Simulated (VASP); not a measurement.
Method: PBE GGA, VASP's PBE PAW potentials (set 64) (plane waves; VASP 6.6.1).

VASP ran on this input.

INCAR:
```
# general
SYSTEM  = Fe
PREC    = Accurate
ENCUT   = 400
LREAL   = .FALSE.   # projection in real space or not
LASPH   = .TRUE.

# electronic loop
EDIFF   = 1E-6   # SCF stop (eV)
NELM    = 100   # most electronic steps
ALGO    = Normal
IMIX    = 1
AMIX    = 0.2
BMIX    = 0.0001
LMAXMIX = 4

# smearing
ISMEAR  = 1
SIGMA   = 0.1

# functional
GGA     = PE

# spin
ISPIN   = 2
MAGMOM  = 2.5

# ions
ISIF    = 2   # forces and stress, cell fixed

# output
LWAVE   = .FALSE.
LCHARG  = .FALSE.
LORBIT  = 10
```

### KPOINTS
```
Automatic
0
gamma
  16 16 16
```

### POSCAR
```
Fe
2.4803860
 -0.5727644810   0.5647697576   0.5941176091
  0.5727644810  -0.5647697576   0.5941176091
  0.5727644810   0.5647697576  -0.5941176091
Fe
1
Cart
  0.0000000000   0.0000000000   0.0000000000
```

POTCAR, in this order: Fe (PBE.64 set). Program: vasp_std.

Output of the run:

OUTCAR:
```
 ion  position               nearest neighbor table
   1  0.000  0.000  0.000-
  LATTYP: Found a body centered orthorhombic cell.
 ALAT       =     2.8016940000
 B/A-ratio  =     1.0141557215
 C/A-ratio  =     1.0519642759
 Subroutine PRICEL returns:
 Original cell was already a primitive cell.
 Subroutine GETGRP returns: Found  8 space group operations
The static configuration has the point symmetry D_2h.
The dynamic configuration has the point symmetry D_2h.
The overall configuration has the point symmetry D_2h.
 Subroutine INISYM returns: Found  8 space group operations
 Subroutine IBZKPT returns following result:
 Found    621 irreducible k-points:

 Following reciprocal coordinates:
            Coordinates               Weight
  0.000000  0.000000  0.000000      1.000000
  0.062500  0.000000 -0.000000      4.000000
  0.125000  0.000000 -0.000000      4.000000
  0.187500  0.000000 -0.000000      4.000000
  0.250000  0.000000 -0.000000      4.000000
  0.312500  0.000000 -0.000000      4.000000
  0.375000  0.000000 -0.000000      4.000000
...
```

File OSZICAR:
```
       N       E                     dE             d eps       ncg     rms          rms(c)
DAV:   1     0.116898749862E+02    0.11690E+02   -0.35096E+03 23710   0.876E+02
DAV:   2    -0.900428030360E+01   -0.20694E+02   -0.19300E+02 22554   0.115E+02
DAV:   3    -0.923874331989E+01   -0.23446E+00   -0.23335E+00 25042   0.167E+01
DAV:   4    -0.923985497952E+01   -0.11117E-02   -0.11116E-02 24789   0.108E+00
DAV:   5    -0.923986570595E+01   -0.10726E-04   -0.10726E-04 24346   0.949E-02    0.110E+01
DAV:   6    -0.831948141588E+01    0.92038E+00   -0.38888E+00 23835   0.314E+01    0.535E+00
DAV:   7    -0.823548841334E+01    0.83993E-01   -0.53169E-01 25125   0.102E+01    0.381E+00
DAV:   8    -0.823426863685E+01    0.12198E-02   -0.54970E-02 24197   0.259E+00    0.307E+00
DAV:   9    -0.823461950707E+01   -0.35087E-03   -0.83070E-03 26630   0.993E-01    0.252E+00
DAV:  10    -0.823351182537E+01    0.11077E-02   -0.27150E-03 28621   0.546E-01    0.206E+00
DAV:  11    -0.823204966971E+01    0.14622E-02   -0.10440E-03 28799   0.345E-01    0.168E+00
DAV:  12    -0.823079985774E+01    0.12498E-02   -0.38742E-04 27259   0.225E-01    0.136E+00
DAV:  13    -0.822989645944E+01    0.90340E-03   -0.14388E-04 25751   0.148E-01    0.109E+00
DAV:  14    -0.822929125405E+01    0.60521E-03   -0.56837E-05 23692   0.101E-01    0.874E-01
DAV:  15    -0.822890015376E+01    0.39110E-03   -0.25467E-05 23792   0.712E-02    0.699E-01
DAV:  16    -0.822865207003E+01    0.24808E-03   -0.13007E-05 23636   0.520E-02    0.558E-01
DAV:  17    -0.822849639704E+01    0.15567E-03   -0.73929E-06 23525   0.392E-02    0.445E-01
DAV:  18    -0.822839945407E+01    0.96943E-04   -0.44800E-06 23100   0.302E-02    0.354E-01
DAV:  19    -0.822833948380E+01    0.59970E-04   -0.27987E-06 21266   0.236E-02    0.282E-01
DAV:  20    -0.822830264624E+01    0.36838E-04   -0.17761E-06 17257   0.187E-02    0.224E-01
DAV:  21    -0.822828020801E+01    0.22438E-04   -0.11425E-06 16068   0.150E-02    0.178E-01
DAV:  22    -0.822826668819E+01    0.13520E-04   -0.72558E-07 11828   0.119E-02    0.142E-01
DAV:  23    -0.822825865824E+01    0.80300E-05   -0.47739E-07 11510   0.955E-03    0.113E-01
DAV:  24    -0.822825399059E+01    0.46676E-05   -0.30109E-07 11251   0.751E-03    0.896E-02
DAV:  25    -0.822825135738E+01    0.26332E-05   -0.19010E-07 11200   0.595E-03    0.712E-02
DAV:  26    -0.822824994202E+01    0.14154E-05   -0.12126E-07 11187   0.473E-03    0.566E-02
DAV:  27    -0.822824924099E+01    0.70103E-06   -0.77339E-08 11191   0.377E-03
   1 F= -.82282492E+01 E0= -.82282777E+01  d E =0.854334E-04  mag=     2.2682
```

**OUTCAR**
```
------------------------ aborting loop because EDIFF is reached ----------------------------------------
  FORCE on cell =-STRESS in cart. coord.  units (eV):
  Direction    XX          YY          ZZ          XY          YZ          ZX
  --------------------------------------------------------------------------------------
  Total       -0.3500979     -0.1758125     -0.6125071     -0.0000000      0.0000000      0.0000000
  in kB      -47.8148071    -24.0116800    -83.6534765     -0.0000000      0.0000000      0.0000000
  external PRESSURE =     -51.8266546 kB  Pullay stress =       0.0000000 kB
  volume of cell :       11.73
      direct lattice vectors                 reciprocal lattice vectors
    -1.420677000  1.400847000  1.473641000     0.000000000  0.356926916  0.339295663
     1.420677000 -1.400847000  1.473641000     0.351944883  0.000000000  0.339295663
     1.420677000  1.400847000 -1.473641000     0.351944883  0.356926916  0.000000000
 POSITION                                       TOTAL-FORCE (eV/Angst)
 -----------------------------------------------------------------------------------
      0.00000      0.00000      0.00000        -0.000000      0.000000      0.000000
 -----------------------------------------------------------------------------------
    total drift:                                0.000000      0.000000     -0.000000
  FREE ENERGIE OF THE ION-ELECTRON SYSTEM (eV)
  ---------------------------------------------------
  free  energy   TOTEN  =        -8.2282492410 eV

  energy  without entropy=       -8.2283346744  energy(sigma->0) =       -8.22827772

 total charge

# of ion       s       p       d       tot
------------------------------------------
    1        0.474   0.513   6.216   7.203

 magnetization (x)

# of ion       s       p       d       tot
------------------------------------------
    1       -0.013  -0.054   2.338   2.270
```
(Selected blocks of OUTCAR.)

The crystal is ferromagnetic bcc Fe with its cell strained to a body-centred orthorhombic one (Immm). The cell was not relaxed at this level. The run is one of a series of settings (AMIX = 0.2, BMIX = 0.0001, IMIX = 1 against the base run), some of them coarse on purpose.
